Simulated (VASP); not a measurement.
A 71-atom supercell of ZnO (wurtzite) holds Ga on the Zn site with a neighbouring O vacancy in charge state +1. It is relaxed twice, with the total moment held at 0 and at 2 μB. Method: PBE GGA, VASP's PBE PAW potentials (set 64) (plane waves; VASP). Numerical set-up: PREC = Normal, LREAL = Auto, ISYM = 0, NELECT = 632.0, EDIFF = 1E-5, 400 eV cut-off, 1×1×1 Γ-centred mesh, Gaussian smearing of 0.050 eV, potentials Zn O Ga.

The cell is charged, with a uniform compensating background. The supercell is sampled at Γ alone, which is coarse: total energies, pressure and levels can be off, energies of defects by several tenths of an eV.

**Question.** Which spin state lies lower, and by how much?

**Answer.** The state with 0 μB lies lower, by 1.30 eV.

The cell is a supercell with a defect, built from ZnO (wurtzite).
